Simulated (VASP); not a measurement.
# TiI3 (Pm-3m) in VASP: single point with PBEsol

Aim: the single point of TiI3 with PBEsol.

Everything below comes from runs of VASP 6.6.1. Logs are shortened: lines on timing, memory, paths and dates and some standing lists are left out, and cuts for length are marked.

## 1. The cell of the first run

Symmetry: Pm-3m, No. 221, cubic system. Conventional cell: a = 5.497 Å, b = 5.497 Å, c = 5.497 Å, α = 90.00°, β = 90.00°, γ = 90.00°. Within 3.6 Å of Ti (site symmetry m-3m) lie 6 I at 2.75 Å. I (site symmetry 4/mmm) has 2 Ti at 2.75 Å within 3.6 Å.

## 2. Single point, PBEsol, collinear spin

INCAR reads:

```
SYSTEM = TiI3
ALGO = All ; EDIFF = 1E-6
ENCUT = 550 ; GGA = PS
GGA_COMPAT = .False. ; ISEARCH = 1
ISIF = 2 ; ISMEAR = 0
ISPIN = 2 ; KPAR = 4
LASPH = .True. ; LCHARG = .False.
LMAXMIX = 4 ; LORBIT = 11
LREAL = .False. ; LWAVE = .False.
MAGMOM = 0.79 0 0 0 ; NBANDS = 28
NELM = 300 ; PREC = Accurate
SIGMA = 0.05
```

KPOINTS reads:

```
k-points
0
Gamma
  6 6 6
  0 0 0
```

POSCAR reads:

```
TiI3
1.0
    5.4968593164      0.0000000000      0.0000000000
    0.0000000000      5.4968593164      0.0000000000
    0.0000000000      0.0000000000      5.4968593164
Ti I
1 3
Direct
    0.0000000000      0.0000000000      0.0000000000
    0.5000000000      0.0000000000      0.0000000000
    0.0000000000      0.0000000000      0.5000000000
    0.0000000000      0.5000000000      0.0000000000
```

Potentials or basis: VASP PAW PBE potentials, release 64 (Ti_sv, I).

The run is started by

```
cat potpaw_PBE.64/Ti_sv/POTCAR potpaw_PBE.64/I/POTCAR > POTCAR
mpirun -np 4 vasp_std > vasp.out
```

OUTCAR:

```text
SYSTEM = TiI3
   EDIFF = 1E-6
   ENCUT = 550
   GGA = PS
   ISIF = 2
   ISMEAR = 0
   ISPIN = 2
   LASPH = .True.
   LORBIT = 11
   LREAL = .False.
   NELM = 300
   PREC = Accurate

 ion  position               nearest neighbor table
   1  0.000  0.000  0.000-   2 2.75   3 2.75   4 2.75   3 2.75   4 2.75   2 2.75
   2  0.500  0.000  0.000-   1 2.75   1 2.75
   3  0.000  0.000  0.500-   1 2.75   1 2.75
   4  0.000  0.500  0.000-   1 2.75   1 2.75

  LATTYP: Found a simple cubic cell.
 ALAT       =     5.4968593164

  Lattice vectors:

 A1 = (   5.4968593164,   0.0000000000,   0.0000000000)
 A2 = (   0.0000000000,   5.4968593164,   0.0000000000)
 A3 = (   0.0000000000,   0.0000000000,   5.4968593164)

Analysis of symmetry for initial positions (statically):
=====================================================================
 Subroutine PRICEL returns:
 Original cell was already a primitive cell.

 Routine SETGRP: Setting up the symmetry group for a
 simple cubic supercell.

 Subroutine GETGRP returns: Found 48 space group operations
 (whereof 48 operations were pure point group operations)
 out of a pool of 48 trial point group operations.

The static configuration has the point symmetry O_h .

Analysis of symmetry for dynamics (positions and initial velocities):
=====================================================================
 Subroutine PRICEL returns:
 Original cell was already a primitive cell.

 Routine SETGRP: Setting up the symmetry group for a
 simple cubic supercell.

 Subroutine GETGRP returns: Found 48 space group operations
 (whereof 48 operations were pure point group operations)
 out of a pool of 48 trial point group operations.

The dynamic configuration has the point symmetry O_h .

Analysis of structural, dynamic, and magnetic symmetry:
=====================================================================
 Subroutine PRICEL returns:
 Original cell was already a primitive cell.

 Routine SETGRP: Setting up the symmetry group for a
 simple cubic supercell.

 Subroutine GETGRP returns: Found 48 space group operations
 (whereof 48 operations were pure point group operations)
 out of a pool of 48 trial point group operations.

The overall configuration has the point symmetry O_h .

 Subroutine INISYM returns: Found 48 space group operations
 (whereof 48 operations are pure point group operations),
 and found     1 'primitive' translations

----------------------------------------------------------------------------------------

                                     Primitive cell

  volume of cell :     166.0901

  direct lattice vectors                    reciprocal lattice vectors
     5.496859316  0.000000000  0.000000000     0.181922065  0.000000000  0.000000000
     0.000000000  5.496859316  0.000000000     0.000000000  0.181922065  0.000000000
     0.000000000  0.000000000  5.496859316     0.000000000  0.000000000  0.181922065

  length of vectors
     5.496859316  5.496859316  5.496859316     0.181922065  0.181922065  0.181922065

  position of ions in fractional coordinates (direct lattice)
     0.000000000  0.000000000  0.000000000
     0.500000000  0.000000000  0.000000000
     0.000000000  0.000000000  0.500000000
     0.000000000  0.500000000  0.000000000

  ion indices of the primitive-cell ions
   primitive index   ion index
                 1           1
                 2           2
                 3           3
                 4           4

----------------------------------------------------------------------------------------

 KPOINTS: k-points

Automatic generation of k-mesh.
 Grid dimensions read from file:
 generate k-points for:    6    6    6

 Generating k-lattice:

  Cartesian coordinates                     Fractional coordinates (reciprocal lattice)
     0.030320344  0.000000000  0.000000000     0.166666667  0.000000000  0.000000000
     0.000000000  0.030320344  0.000000000     0.000000000  0.166666667  0.000000000
     0.000000000  0.000000000  0.030320344     0.000000000  0.000000000  0.166666667

  Length of vectors
     0.030320344  0.030320344  0.030320344

  Shift w.r.t. Gamma in fractional coordinates (k-lattice)
     0.000000000  0.000000000  0.000000000

 Subroutine IBZKPT returns following result:
 ===========================================

 Found     20 irreducible k-points:

 Following reciprocal coordinates:
            Coordinates               Weight
  0.000000  0.000000  0.000000      1.000000
  0.166667  0.000000  0.000000      6.000000
  0.333333  0.000000  0.000000      6.000000
  0.500000  0.000000  0.000000      3.000000
  0.166667  0.166667  0.000000     12.000000
  0.333333  0.166667  0.000000     24.000000
[... 12 lines left out ...]
  0.500000  0.500000  0.333333      6.000000
  0.500000  0.500000  0.500000      1.000000
   k-points           NKPTS =     20   k-points in BZ     NKDIM =     20   number of bands    NBANDS=     28
   number of dos      NEDOS =    301   number of ions     NIONS =      4
   total plane-waves  NPLWV =  74088
   dimension x,y,z NGX =    42 NGY =   42 NGZ =   42
   dimension x,y,z NGXF=    84 NGYF=   84 NGZF=   84
   ions per type =               1   3
   NGX,Y,Z   is equivalent  to a cutoff of  12.70, 12.70, 12.70 a.u.
   NGXF,Y,Z  is equivalent  to a cutoff of  25.40, 25.40, 25.40 a.u.
 SYSTEM =  TiI3
   PREC   = accura    normal or accurate (medium, high low for compatibility)
   ISTART =      0    job   : 0-new  1-cont  2-samecut
   ICHARG =      2    charge: 1-file 2-atom 10-const
   ISPIN  =      2    spin polarized calculation?
   LNONCOLLINEAR =      F non collinear calculations
   LSORBIT =      F    spin-orbit coupling
   LASPH  =      T    aspherical Exc in radial PAW
   ENCUT  =  550.0 eV  40.42 Ry    6.36 a.u.  10.51 10.51 10.51*2*pi/ulx,y,z
   NELM   =    300;   NELMIN=  2; NELMDL= -5     # of ELM steps
   EDIFF  = 0.1E-05   stopping-criterion for ELM
   LREAL  =      F    real-space projection
   EDIFFG = 0.1E-04   stopping-criterion for IOM
   NSW    =      0    number of steps for IOM
   IBRION =     -1    ionic relax: 0-MD 1-quasi-New 2-CG
   NFREE  =      0    steps in history (QN), initial steepest desc. (CG)
   ISIF   =      2    stress and relaxation
   ISYM   =      2    0-nonsym 1-usesym 2-fastsym
   POTIM  = 0.5000    time-step for ionic-motion
   TEBEG  =    0.0;   TEEND  =   0.0 temperature during run
   PSTRESS=    0.0 pullay stress
   NELECT =      33.0000    total number of electrons
   NUPDOWN=      -1.0000    fix difference up-down
   EMIN   =  10.00;   EMAX   =-10.00  energy-range for DOS
   EFERMI =   0.00;   METHOD = LEGACY
   ISMEAR =     0;   SIGMA  =   0.05  broadening in eV -4-tet -1-fermi 0-gaus
   EFERMI_NEDOS =   21; number of points for ismear=-14 and -15
   IALGO  =     58    algorithm
   IMIX   =      4    mixing-type and parameters
     AMIX     =   0.40;   BMIX     =  1.00
     AMIX_MAG =   1.60;   BMIX_MAG =  1.00
  volume/ion in A,a.u.               =      41.52       280.21
  Fermi-wavevector in a.u.,A,eV,Ry     =   0.955282  1.805221 12.416179  0.912563
  Thomas-Fermi vector in A             =   2.084105
   LORBIT       =     11    0 simple, 1 ext, 2 COOP (PROOUT), +10 PAW based schemes
   GGA     = PS    functional components
   LHFCALC =     F    Hartree Fock is set to
   AEXX    =    0.0000 exact exchange contribution
   IVDW    =     0    specifies the selected vdW correction
   LEPSILON=     F    determine dielectric tensor
   LRPA    =     F    only Hartree local field effects (RPA)
 spin polarized calculation
 Gauss-broadening in eV      SIGMA  =   0.05
  energy-cutoff  :      550.00
  volume of cell :      166.09
 maximum number of plane-waves:      4945
   NGX = 21   NGY = 21   NGZ = 21

 number of electron      32.9999991 magnetization       0.8333333

 Free energy of the ion-electron system (eV)
  ---------------------------------------------------
  ext. energy  EPLUGINS =         0.00000000
  ---------------------------------------------------
  free energy    TOTEN  =       -15.70679714 eV

  energy without entropy =      -15.69927175  energy(sigma->0) =      -15.70303445

 E-fermi :   2.9550     XC(G=0):  -7.6750

 val. band max:        2.7861072922   @ k =   0.5000   0.0000   0.0000
 cond. band min:       2.9552128406   @ k =   0.3333   0.3333   0.1667
 fundamental gap:      0.1691055484
 Fermi energy:         2.9549668230

 spin component 1

 k-point     1 :       0.0000    0.0000    0.0000
  band No.  band energies     occupation
      1     -55.3273      1.00000
      2     -31.6949      1.00000
      3     -31.6949      1.00000
      4     -31.6949      1.00000
      5     -10.7843      1.00000
      6      -9.7342      1.00000
[... 20 lines left out ...]
     27       9.2724      0.00000
     28       9.2724      0.00000

 k-point     2 :       0.1667    0.0000    0.0000
  band No.  band energies     occupation
      1     -55.3273      1.00000
      2     -31.6948      1.00000
      3     -31.6948      1.00000
      4     -31.6948      1.00000
      5     -10.7236      1.00000
      6      -9.7787      1.00000
[... 20 lines left out ...]
     27       9.3816      0.00000
     28       9.3816      0.00000

 k-point     3 :       0.3333    0.0000    0.0000
  band No.  band energies     occupation
      1     -55.3273      1.00000
      2     -31.6948      1.00000
      3     -31.6948      1.00000
      4     -31.6946      1.00000
      5     -10.5756      1.00000
      6      -9.8945      1.00000
[... 491 lines left out ...]
      2     -31.6944      1.00000
      3     -31.6943      1.00000
      4     -31.6943      1.00000
      5      -9.9897      1.00000
      6      -9.9474      1.00000
[... 20 lines left out ...]
     27      10.4146      0.00000
     28      10.8024      0.00000

 k-point    20 :       0.5000    0.5000    0.5000
  band No.  band energies     occupation
      1     -55.3275      1.00000
      2     -31.6943      1.00000
      3     -31.6943      1.00000
      4     -31.6943      1.00000
      5      -9.9427      1.00000
      6      -9.9427      1.00000
[... 20 lines left out ...]
     27      10.5542      0.00000
     28      10.5542      0.00000
 Fermi energy:         2.9549668230

 spin component 2

 k-point     1 :       0.0000    0.0000    0.0000
  band No.  band energies     occupation
      1     -54.6151      1.00000
      2     -30.9831      1.00000
      3     -30.9831      1.00000
      4     -30.9831      1.00000
      5     -10.7727      1.00000
      6      -9.7387      1.00000
[... 20 lines left out ...]
     27       9.4777      0.00000
     28       9.4777      0.00000

 k-point     2 :       0.1667    0.0000    0.0000
  band No.  band energies     occupation
      1     -54.6152      1.00000
      2     -30.9831      1.00000
      3     -30.9831      1.00000
      4     -30.9831      1.00000
      5     -10.7128      1.00000
      6      -9.7830      1.00000
[... 20 lines left out ...]
     27       9.5538      0.00000
     28       9.5537      0.00000

 k-point     3 :       0.3333    0.0000    0.0000
  band No.  band energies     occupation
      1     -54.6152      1.00000
      2     -30.9831      1.00000
      3     -30.9831      1.00000
      4     -30.9829      1.00000
      5     -10.5665      1.00000
      6      -9.8981      1.00000
[... 492 lines left out ...]
      3     -30.9826      1.00000
      4     -30.9826      1.00000
      5      -9.9913      1.00000
      6      -9.9508      1.00000
[... 20 lines left out ...]
     27      10.4494      0.00000
     28      10.7931      0.00000

 k-point    20 :       0.5000    0.5000    0.5000
  band No.  band energies     occupation
      1     -54.6153      1.00000
      2     -30.9826      1.00000
      3     -30.9826      1.00000
      4     -30.9826      1.00000
      5      -9.9463      1.00000
      6      -9.9463      1.00000
[... 20 lines left out ...]
     27      10.5761      0.00000
     28      10.5761      0.00000

------------------------ aborting loop because EDIFF is reached ----------------------------------------

  FORCE on cell =-STRESS in cart. coord.  units (eV):
  Direction    XX          YY          ZZ          XY          YZ          ZX
  --------------------------------------------------------------------------------------
  -------------------------------------------------------------------------------------
  Total        0.0375225      0.0375225      0.0375225      0.0000000     -0.0000000      0.0000000
  in kB        0.3619587      0.3619587      0.3619587      0.0000000     -0.0000000      0.0000000
  external PRESSURE =       0.3619587 kB  Pullay stress =       0.0000000 kB

 VOLUME and BASIS-vectors are now :
 -----------------------------------------------------------------------------
  energy-cutoff  :      550.00
  volume of cell :      166.09
      direct lattice vectors                 reciprocal lattice vectors
     5.496859316  0.000000000  0.000000000     0.181922065  0.000000000  0.000000000
     0.000000000  5.496859316  0.000000000     0.000000000  0.181922065  0.000000000
     0.000000000  0.000000000  5.496859316     0.000000000  0.000000000  0.181922065

 POSITION                                       TOTAL-FORCE (eV/Angst)
 -----------------------------------------------------------------------------------
      0.00000      0.00000      0.00000         0.000000      0.000000      0.000000
      2.74843      0.00000      0.00000         0.000000      0.000000      0.000000
      0.00000      0.00000      2.74843         0.000000      0.000000      0.000000
      0.00000      2.74843      0.00000         0.000000      0.000000      0.000000
 -----------------------------------------------------------------------------------
    total drift:                               -0.000000     -0.000000     -0.000000

  FREE ENERGIE OF THE ION-ELECTRON SYSTEM (eV)
  ---------------------------------------------------
  free  energy   TOTEN  =       -15.7067971441 eV

  energy  without entropy=      -15.6992685692  energy(sigma->0) =      -15.70303286

 total charge

# of ion       s       p       d       tot
------------------------------------------
    1        2.142   6.088   1.887  10.118
    2        1.501   2.799   0.020   4.320
    3        1.501   2.799   0.020   4.320
    4        1.501   2.799   0.020   4.320
--------------------------------------------------
tot          6.645  14.486   1.947  23.078

 magnetization (x)

# of ion       s       p       d       tot
------------------------------------------
    1        0.006   0.005   0.713   0.724
    2       -0.001  -0.019   0.005  -0.015
    3       -0.001  -0.019   0.005  -0.015
    4       -0.001  -0.019   0.005  -0.015
--------------------------------------------------
tot          0.004  -0.051   0.727   0.680
```

Wall time 2.4 min (4 MPI ranks of Intel Xeon Platinum 8375C at 2.90GHz (Ice Lake), shared host); peak memory 0.56 GiB.

Results:

* Free energy: -15.7068 eV
* Pressure: 0.0 GPa
* Net moment: 0.83 μB per cell
* Site moments: Ti +0.72; I -0.01 μB
* Valence electrons inside the program's atomic spheres: Ti 10.12; I 4.32

Caveat: the PAW data sets were made with another functional, which shifts forces and pressure a little; spin-orbit coupling is left out, which moves the levels of the heavy elements; semilocal functionals often make such compounds metallic where correlation or magnetic order opens a gap, which also shifts bond lengths.
